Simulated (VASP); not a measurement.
Level of theory: PBE GGA, VASP's PBE PAW potentials (set 64) (plane waves; VASP).

VASP input:

**INCAR**
```
SYSTEM = SrO
PREC = Accurate
ENCUT = 400
EDIFF = 1E-6
NELM = 100
ALGO = Normal
LREAL = .FALSE.
LASPH = .TRUE.
ISMEAR = -1
SIGMA = 0.05
GGA = PE
LMAXMIX = 4
LWAVE = .FALSE.
LCHARG = .FALSE.
ISIF = 2
```

**KPOINTS**
```
Automatic mesh
0
Gamma
7 7 7
0 0 0
```

File POSCAR:
```
SrO
1
    0.0000000000     2.5800000000     2.5800000000
    2.5800000000     0.0000000000     2.5800000000
    2.5800000000     2.5800000000     0.0000000000
Sr O
1 1
Direct
 -0.0030760000   0.0041350000  -0.0164490000
  0.5030760000   0.4958650000   0.5164490000
```

POTCAR, in this order: Sr_sv O (PBE.64 set). Program: vasp_std.

What VASP printed:

### OSZICAR
```
       N       E                     dE             d eps       ncg     rms          rms(c)
DAV:   1     0.630138184417E+02    0.63014E+02   -0.75414E+03  4144   0.106E+03
DAV:   2    -0.112962458844E+02   -0.74310E+02   -0.68588E+02  5728   0.223E+02
DAV:   3    -0.141516562992E+02   -0.28554E+01   -0.28383E+01  5380   0.427E+01
DAV:   4    -0.142220017342E+02   -0.70345E-01   -0.70325E-01  5648   0.618E+00
DAV:   5    -0.142234680030E+02   -0.14663E-02   -0.14663E-02  5536   0.692E-01    0.170E+01
DAV:   6    -0.121564297780E+02    0.20670E+01   -0.99861E+00  4860   0.236E+01    0.200E+01
DAV:   7    -0.120569063031E+02    0.99523E-01   -0.56593E-01  5116   0.641E+00    0.113E+01
DAV:   8    -0.120471164177E+02    0.97899E-02   -0.13424E-01  4416   0.396E+00    0.900E-01
DAV:   9    -0.120476374472E+02   -0.52103E-03   -0.14526E-02  5844   0.993E-01    0.208E-01
DAV:  10    -0.120483402804E+02   -0.70283E-03   -0.12013E-03  4380   0.349E-01    0.489E-02
DAV:  11    -0.120484526538E+02   -0.11237E-03   -0.23149E-04  5132   0.129E-01    0.445E-02
DAV:  12    -0.120484637944E+02   -0.11141E-04   -0.21600E-05  4916   0.464E-02    0.121E-02
DAV:  13    -0.120484648735E+02   -0.10791E-05   -0.45711E-06  5008   0.215E-02    0.242E-03
DAV:  14    -0.120484646797E+02    0.19384E-06   -0.29781E-07  2760   0.553E-03
   1 F= -.12048465E+02 E0= -.12048465E+02  d E =-.483732E-10
```

File OUTCAR:
```
------------------------ aborting loop because EDIFF is reached ----------------------------------------
  FORCE on cell =-STRESS in cart. coord.  units (eV):
  Direction    XX          YY          ZZ          XY          YZ          ZX
  --------------------------------------------------------------------------------------
  Total       -0.0630598      0.0833781     -0.1579861     -0.0203376      0.0017383      0.0010428
  in kB       -2.9415341      3.8893189     -7.3695394     -0.9486841      0.0810860      0.0486416
  external PRESSURE =      -2.1405848 kB  Pullay stress =       0.0000000 kB
  volume of cell :       34.35
      direct lattice vectors                 reciprocal lattice vectors
     0.000000000  2.580000000  2.580000000    -0.193798450  0.193798450  0.193798450
     2.580000000  0.000000000  2.580000000     0.193798450 -0.193798450  0.193798450
     2.580000000  2.580000000  0.000000000     0.193798450  0.193798450 -0.193798450
  FREE ENERGIE OF THE ION-ELECTRON SYSTEM (eV)
  ---------------------------------------------------
  free  energy   TOTEN  =       -12.0484646797 eV

  energy  without entropy=      -12.0484646796  energy(sigma->0) =      -12.04846468
```
(Selected blocks of OUTCAR.)

**OUTCAR**
```
 val. band max:        1.5741828764   @ k =   0.0000   0.0000   0.0000

 cond. band min:       5.0126561489   @ k =   0.4286   0.0000   0.4286


 Fermi energy:         2.6174037896

 k-point     1 :       0.0000    0.0000    0.0000
  band No.  band energies     occupation
      1     -30.8041      2.00000
      2     -13.5156      2.00000
      3     -12.4517      2.00000
      4     -12.4512      2.00000
      5     -12.4149      2.00000
      6       1.5644      2.00000
      7       1.5656      2.00000
      8       1.5742      2.00000
      9       5.5064      0.00000
     10       7.8057      0.00000
     11       7.8610      0.00000
     12       7.8673      0.00000

 k-point     2 :       0.1429    0.0000    0.0000
  band No.  band energies     occupation
      1     -30.7795      2.00000
      2     -13.9465      2.00000
      3     -12.4783      2.00000
      4     -12.4671      2.00000
      5     -12.0347      2.00000
      6       0.9924      2.00000
      7       1.3336      2.00000
      8       1.3694      2.00000
      9       6.3796      0.00000
     10       7.6093      0.00000
     11       8.2097      0.00000
     12       8.2440      0.00000

 k-point     3 :       0.0000    0.1429    0.0000
  band No.  band energies     occupation
      1     -30.7795      2.00000
      2     -13.9463      2.00000
      3     -12.4780      2.00000
      4     -12.4672      2.00000
      5     -12.0351      2.00000
      6       0.9928      2.00000
      7       1.3337      2.00000
      8       1.3686      2.00000
      9       6.3794      0.00000
     10       7.6113      0.00000
     11       8.2082      0.00000
     12       8.2451      0.00000

 k-point     4 :       0.0000    0.0000    0.1429
  band No.  band energies     occupation
      1     -30.7796      2.00000
      2     -13.9411      2.00000
      3     -12.4708      2.00000
      4     -12.4671      2.00000
      5     -12.0479      2.00000
      6       1.0066      2.00000
...
```

At this cut-off the stress carries a Pulay error, which pulls relaxed volumes low.

The structure is a typed SrO crystal. The cell was not relaxed at this level, atoms are displaced from their ideal sites.
